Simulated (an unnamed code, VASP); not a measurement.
# Ga2AsP (GaAs/GaP (110)) in two plane-wave programs

Wanted: the spread between two codes on one cell, functional and k mesh. The structure shown is the end of the VASP relaxation below.

Calculated with the unnamed code; plane waves, with VASP 6.6.1 beside it; single point at LDA.

### Step 1. Starting point

The cell holds 24 atoms: 12 Ga, 6 As and 6 P. Its edges and angles: a = 3.968 Å, b = 5.600 Å, c = 23.205 Å, α = 90.0°, β = 90.0°, γ = 90.0°. It derives from GaAs. As first built, before any earlier steps moved the atoms (in the runner's words): superlattice of 12 atoms of GaAs and 12 of GaP on the GaAs lattice. The structure's axis is c.

### Step 2. VASP: relaxation, LDA

This run makes the geometry at which the two programs are then compared.

Lines of VASP's logs that name or quote its potential files are left out.

File INCAR:

```
SYSTEM = Ga2AsP
PREC = Normal
ENCUT = 420
EDIFF = 1E-05
NELM = 120
ISMEAR = 0
SIGMA = 0.05
LREAL = Auto
ALGO = Fast
GGA = CA
NBANDS = 133
LORBIT = 11
LWAVE = .FALSE.
LCHARG = .FALSE.
KPAR = 2
NCORE = 4
IBRION = 2
NSW = 60
ISIF = 2
EDIFFG = -0.03
POTIM = 0.4
MAXMIX = 40
ISYM = 2
```

File POSCAR:

```
Ga2AsP
1.0
    3.9677337380      0.0000000000      0.0000000000
    0.0000000000      5.5997919110      0.0000000000
    0.0000000000      0.0000000000     23.2049096050
Ga As P
12 6 6
Direct
    0.0000000000      0.0000000000      0.0000000000
    0.5000000000      0.5000000000      0.0854934110
    0.0000000000      0.0000000000      0.1709868220
    0.5000000000      0.5000000000      0.2564802320
    0.0000000000      0.0000000000      0.3419736430
    0.5000000000      0.5000000000      0.4274670540
    0.0000000000      0.0032652880      0.5120581370
    0.5000000000      0.5032652880      0.5927282930
    0.0000000000      0.0032652880      0.6733984490
    0.5000000000      0.5032652880      0.7540686050
    0.0000000000      0.0032652880      0.8347387610
    0.5000000000      0.5032652880      0.9154089170
    0.5000000000      0.2500000000      0.0000000000
    0.0000000000      0.7500000000      0.0854934110
    0.5000000000      0.2500000000      0.1709868220
    0.0000000000      0.7500000000      0.2564802320
    0.5000000000      0.2500000000      0.3419736430
    0.0000000000      0.7500000000      0.4274670540
    0.5000000000      0.2467347120      0.5120581370
    0.0000000000      0.7467347120      0.5927282930
    0.5000000000      0.2467347120      0.6733984490
    0.0000000000      0.7467347120      0.7540686050
    0.5000000000      0.2467347120      0.8347387610
    0.0000000000      0.7467347120      0.9154089170
```

File KPOINTS:

```
Automatic mesh
0
Gamma
6 4 1
0 0 0
```

The projector-augmented-wave data sets are Ga_d, As and P (LDA family, release 64).

The run is started by

```sh
$ mpirun -np 8 vasp_std
```

Numbers of over 12 decimals in the logs are rounded to 6 here.

The program printed:

```text
[banner, memory and clock lines left out]
running    8 mpi-ranks, on    1 nodes
 distrk:  each k-point on    4 cores,    2 groups
 distr:  one band on    4 cores,    1 groups

 POSCAR found type information on POSCAR GaAsP
 POSCAR found :  3 types and      24 ions
 LDA part: xc-table for (Slater(with rela. corr.)+CA(PZ))
 , standard interpolation
 POSCAR, INCAR and KPOINTS ok, starting setup
 FFT: planning ... GRIDC
 FFT: planning ... GRID_SOFT
 FFT: planning ... GRID
 WAVECAR not read
 entering main loop
       N       E                     dE             d eps       ncg     rms          rms(c)
DAV:   1     0.230832535740E+04    0.23083E+04   -0.78405E+04  3360   0.208E+03
DAV:   2     0.396488446532E+03   -0.19118E+04   -0.18452E+04  3312   0.599E+02
DAV:   3    -0.734369795789E+02   -0.46993E+03   -0.44088E+03  3952   0.203E+02
DAV:   4    -0.119247172627E+03   -0.45810E+02   -0.44738E+02  3712   0.618E+01
DAV:   5    -0.123265150892E+03   -0.40180E+01   -0.39999E+01  4808   0.186E+01    0.130E+01
RMM:   6    -0.120556927857E+03    0.27082E+01   -0.49525E+00  3787   0.675E+00    0.761E+00
RMM:   7    -0.120122937120E+03    0.43399E+00   -0.39180E+00  3779   0.347E+00    0.200E+00
RMM:   8    -0.120034009036E+03    0.88928E-01   -0.39348E-01  3622   0.236E+00    0.509E-01
RMM:   9    -0.120037299290E+03   -0.32903E-02   -0.10599E-01  4296   0.971E-01    0.373E-01
RMM:  10    -0.120039247592E+03   -0.19483E-02   -0.16976E-02  4654   0.377E-01    0.184E-01
RMM:  11    -0.120039187550E+03    0.60042E-04   -0.49924E-03  3903   0.237E-01    0.588E-02
RMM:  12    -0.120039209757E+03   -0.22206E-04   -0.15679E-03  4678   0.110E-01    0.943E-02
RMM:  13    -0.120039242234E+03   -0.32477E-04   -0.39660E-04  4000   0.496E-02    0.137E-01
RMM:  14    -0.120039253223E+03   -0.10989E-04   -0.11119E-04  2674   0.272E-02    0.307E-02
RMM:  15    -0.120039254722E+03   -0.14994E-05   -0.39403E-05  2275   0.174E-02
   1 F= -.12003925E+03 E0= -.12003925E+03  d E =-.120039E+03
[... from here on, the cycles between the ionic steps are left out ...]
   2 F= -.12006874E+03 E0= -.12006874E+03  d E =-.294899E-01
   3 F= -.12007451E+03 E0= -.12007451E+03  d E =-.352539E-01
   4 F= -.12007466E+03 E0= -.12007466E+03  d E =-.354026E-01
   5 F= -.12007817E+03 E0= -.12007817E+03  d E =-.351410E-02
   6 F= -.12007926E+03 E0= -.12007926E+03  d E =-.460262E-02
   7 F= -.12007941E+03 E0= -.12007941E+03  d E =-.474930E-02
   8 F= -.12008069E+03 E0= -.12008069E+03  d E =-.128731E-02
 trial-energy change:   -0.001287  1 .order   -0.001192   -0.001528   -0.000856
 step:   2.0842(harm=  3.0602)  dis= 0.00388  next Energy=  -120.080945 (dE=-0.154E-02)
 bond charge predicted
       N       E                     dE             d eps       ncg     rms          rms(c)
DAV:   1    -0.120080965525E+03   -0.27022E-03   -0.65934E-02  4134   0.713E-01    0.469E-02
RMM:   2    -0.120081077821E+03   -0.11230E-03   -0.11906E-03  3890   0.158E-01    0.274E-02
RMM:   3    -0.120081139296E+03   -0.61475E-04   -0.67391E-04  4660   0.901E-02    0.116E-02
RMM:   4    -0.120081147715E+03   -0.84191E-05   -0.79460E-05  3320   0.325E-02
   9 F= -.12008115E+03 E0= -.12008115E+03  d E =-.174112E-02
 curvature:  -1.31 expect dE=-0.347E-03 dE for cont linesearch -0.120E-03
 trial: gam=-0.02444 g(F)=  0.264E-03 g(S)=  0.000E+00 ort = 0.363E-03 (trialstep = 0.149E+01)
 search vector abs. value=  0.248E-03
 reached required accuracy - stopping structural energy minimisation
```

Hardware: 8 MPI ranks of Intel Xeon 6975P-C (Granite Rapids), shared host.

OUTCAR, selected parts (step 2):

```text
ion  position               nearest neighbor table
   1  0.000  0.000  0.000-  24 2.42  13 2.43  13 2.43  14 2.43
   2  0.500  0.500  0.085-  14 2.43  14 2.43  15 2.43  13 2.43
   3  0.000  0.000  0.171-  16 2.43  15 2.43  15 2.43  14 2.43
   4  0.500  0.500  0.256-  15 2.43  16 2.43  16 2.43  17 2.43
   5  0.000  0.000  0.342-  17 2.43  17 2.43  18 2.43  16 2.43
   6  0.500  0.500  0.427-  19 2.42  18 2.43  18 2.43  17 2.43
   7  0.000  0.003  0.512-  20 2.36  19 2.41  19 2.41  18 2.42
   8  0.500  0.503  0.593-  21 2.36  19 2.36  20 2.41  20 2.41
   9  0.000  0.003  0.673-  20 2.36  22 2.36  21 2.41  21 2.41
  10  0.500  0.503  0.754-  23 2.36  21 2.36  22 2.41  22 2.41
  11  0.000  0.003  0.835-  22 2.36  24 2.36  23 2.41  23 2.41
  12  0.500  0.503  0.915-  23 2.36  24 2.41  24 2.41  13 2.42
  13  0.500  0.250  0.000-  12 2.42   1 2.43   1 2.43   2 2.43
  14  0.000  0.750  0.085-   2 2.43   2 2.43   3 2.43   1 2.43
  15  0.500  0.250  0.171-   4 2.43   3 2.43   3 2.43   2 2.43
  16  0.000  0.750  0.256-   3 2.43   4 2.43   4 2.43   5 2.43
  17  0.500  0.250  0.342-   5 2.43   5 2.43   6 2.43   4 2.43
  18  0.000  0.750  0.427-   7 2.42   6 2.43   6 2.43   5 2.43
  19  0.500  0.247  0.512-   8 2.36   7 2.41   7 2.41   6 2.42
  20  0.000  0.747  0.593-   9 2.36   7 2.36   8 2.41   8 2.41
  21  0.500  0.247  0.673-   8 2.36  10 2.36   9 2.41   9 2.41
  22  0.000  0.747  0.754-  11 2.36   9 2.36  10 2.41  10 2.41
  23  0.500  0.247  0.835-  10 2.36  12 2.36  11 2.41  11 2.41
  24  0.000  0.747  0.915-  11 2.36  12 2.41  12 2.41   1 2.42

  LATTYP: Found a simple orthorhombic cell.
 ALAT       =     3.9677337380
 B/A-ratio  =     1.4113325845
 C/A-ratio  =     5.8484039347

 Subroutine GETGRP returns: Found  4 space group operations
 (whereof  2 operations were pure point group operations)

The static configuration has the point symmetry C_1h.
 The point group associated with its full space group is C_2v.

 Found     12 irreducible k-points:

   k-points           NKPTS =     12   k-points in BZ     NKDIM =     12   number of bands    NBANDS=    133

   dimension x,y,z NGX =    20 NGY =   28 NGZ =  120
   dimension x,y,z NGXF=    40 NGYF=   56 NGZF=  240

   ENCUT  =  420.0 eV  30.87 Ry    5.56 a.u.   6.63  9.36 38.78*2*pi/ulx,y,z

   NELECT =     216.0000    total number of electrons

 k-points in reciprocal lattice and weights: Automatic mesh
   0.00000000  0.00000000  0.00000000       0.042
   0.16666667  0.00000000  0.00000000       0.083
   0.33333333  0.00000000  0.00000000       0.083
   0.50000000  0.00000000  0.00000000       0.042
   0.00000000  0.25000000  0.00000000       0.083
   0.16666667  0.25000000  0.00000000       0.167
   0.33333333  0.25000000  0.00000000       0.167
   0.50000000  0.25000000  0.00000000       0.083
   0.00000000  0.50000000  0.00000000       0.042
   0.16666667  0.50000000  0.00000000       0.083
   0.33333333  0.50000000  0.00000000       0.083
   0.50000000  0.50000000  0.00000000       0.042

 average (electrostatic) potential at core
       1 -67.0666       2 -67.0559       3 -67.0646       4 -67.0647       5 -67.0564
       6 -67.0672       7 -67.1222       8 -67.1338       9 -67.1351      10 -67.1351
      11 -67.1334      12 -67.1216      13 -53.3079      14 -53.3084      15 -53.3099
      16 -53.3101      17 -53.3088      18 -53.3084      19 -85.2093      20 -85.2070
      21 -85.2132      22 -85.2131      23 -85.2067      24 -85.2088

 E-fermi :   4.4659

 k-point     1 :       0.0000    0.0000    0.0000
  band No.  band energies     occupation
    ...
    104       3.7671      2.00000
    105       4.0387      2.00000
    106       4.0939      2.00000
    107       4.2208      2.00000
    108       4.2378      2.00000
    109       5.0096      0.00000
    110       5.3208      0.00000
    111       5.6098      0.00000
    112       5.7629      0.00000
    113       5.9114      0.00000
    ...

 k-point     2 :       0.1667    0.0000    0.0000
  band No.  band energies     occupation
    ...
    104       3.0602      2.00000
    105       3.1263      2.00000
    106       3.1310      2.00000
    107       3.4449      2.00000
    108       4.1108      2.00000
    109       6.0459      0.00000
    110       6.3463      0.00000
    111       6.4602      0.00000
    112       6.4698      0.00000
    113       6.6759      0.00000
    ...

 k-point     3 :       0.3333    0.0000    0.0000
  band No.  band energies     occupation
    ...
    104       2.1383      2.00000
    105       2.3210      2.00000
    106       2.6801      2.00000
    107       2.6974      2.00000
    108       3.7122      2.00000
    109       5.5853      0.00000
    110       5.5958      0.00000
    111       6.0184      0.00000
    112       6.0316      0.00000
    113       6.4322      0.00000
    ...

  Total      -12.2561491    -10.4727252     -1.6012445      0.0000000      0.0000000      0.0000000
  in kB      -38.0864355    -32.5443797     -4.9759264      0.0000000      0.0000000      0.0000000
  external PRESSURE =     -25.2022472 kB  Pullay stress =       0.0000000 kB

  energy-cutoff  :      420.00
  volume of cell :      515.58
      direct lattice vectors                 reciprocal lattice vectors
     3.967733738  0.000000000  0.000000000     0.252033041  0.000000000  0.000000000
     0.000000000  5.599791911  0.000000000     0.000000000  0.178578064  0.000000000
     0.000000000  0.000000000 23.204909605     0.000000000  0.000000000  0.043094329

 POSITION                                       TOTAL-FORCE (eV/Angst)
 -----------------------------------------------------------------------------------
      0.00000      5.57219     23.16870         0.000000     -0.006889     -0.015042
      1.98387      2.79394      1.98493         0.000000     -0.012335     -0.012756
      0.00000      5.59973      3.96499         0.000000     -0.002073     -0.016847
      1.98387      2.79984      5.95434         0.000000     -0.002073      0.016847
      0.00000      5.59383      7.93441         0.000000     -0.012335      0.012756
      1.98387      2.77229      9.95554         0.000000     -0.006889      0.015042
      0.00000      0.04356     11.89005         0.000000     -0.006727     -0.003428
      1.98387      2.82105     13.74010         0.000000      0.028365      0.003321
      0.00000      0.01770     15.62581         0.000000     -0.001707      0.000157
      1.98387      2.81760     17.49843         0.000000     -0.001707     -0.000157
      0.00000      0.02115     19.38415         0.000000      0.028365     -0.003321
      1.98387      2.84345     21.23419         0.000000     -0.006727      0.003428
      1.98387      1.39476     23.19718         0.000000      0.002837     -0.015786
      0.00000      4.20093      1.97634         0.000000     -0.019255     -0.021076
      1.98387      1.39964      3.97196         0.000000     -0.003670     -0.005711
      0.00000      4.19954      5.94738         0.000000     -0.003670      0.005711
      1.98387      1.40104      7.94300         0.000000     -0.019255      0.021076
      0.00000      4.19466      9.92707         0.000000      0.002837      0.015786
      1.98387      1.38774     11.86448         0.000000      0.003404      0.014366
      0.00000      4.18427     13.74787         0.000000      0.006667      0.006346
      1.98387      1.38335     15.61944         0.000000      0.011382     -0.011120
      0.00000      4.18324     17.50480         0.000000      0.011382      0.011120
      1.98387      1.38437     19.37637         0.000000      0.006667     -0.006346
      0.00000      4.18764     21.25976         0.000000      0.003404     -0.014366
 -----------------------------------------------------------------------------------
    total drift:                               -0.000000      0.012932      0.001356

  FREE ENERGIE OF THE ION-ELECTRON SYSTEM (eV)
  ---------------------------------------------------
  free  energy   TOTEN  =      -120.0811477154 eV

  energy  without entropy=     -120.0811477154  energy(sigma->0) =     -120.08114772

 reached required accuracy - stopping structural energy minimisation

 total charge
# of ion       s       p       d       tot
------------------------------------------
    1        0.888   0.829   9.999  11.717
    2        0.893   0.828   9.997  11.718
    3        0.893   0.831   9.998  11.722
    4        0.893   0.831   9.998  11.722
    5        0.893   0.828   9.997  11.718
    6        0.888   0.829   9.999  11.717
    7        0.879   0.823  10.002  11.704
    8        0.874   0.825  10.005  11.704
    9        0.874   0.825  10.005  11.703
   10        0.874   0.825  10.005  11.703
   11        0.874   0.825  10.005  11.704
   12        0.879   0.823  10.002  11.704
   13        1.215   1.607   0.031   2.853
   14        1.215   1.610   0.032   2.858
   15        1.215   1.614   0.033   2.862
   16        1.215   1.614   0.033   2.862
   17        1.215   1.610   0.032   2.858
   18        1.215   1.607   0.031   2.853
   19        1.027   1.496   0.000   2.523
   20        1.027   1.494   0.000   2.521
   21        1.027   1.493   0.000   2.520
   22        1.027   1.493   0.000   2.520
   23        1.027   1.494   0.000   2.521
   24        1.027   1.496   0.000   2.523
--------------------------------------------------
tot         24.054  28.550 120.205 172.810

[... 3 further parts left out ...]
```

[end of part 1 of 2]

[Lines on the potential files, build, host, timing and source positions are cut from VASP's logs without a mark.]

[Logs are printed without paths, hosts, clocks, repeated set-up lines and the standing remarks that a program may print on its own settings, such as how far it seeks lower states.]

[Hosts, paths, dates, database ids (printed as entryN), source tags and the programs' standing remarks are cut or masked in the printed files.]
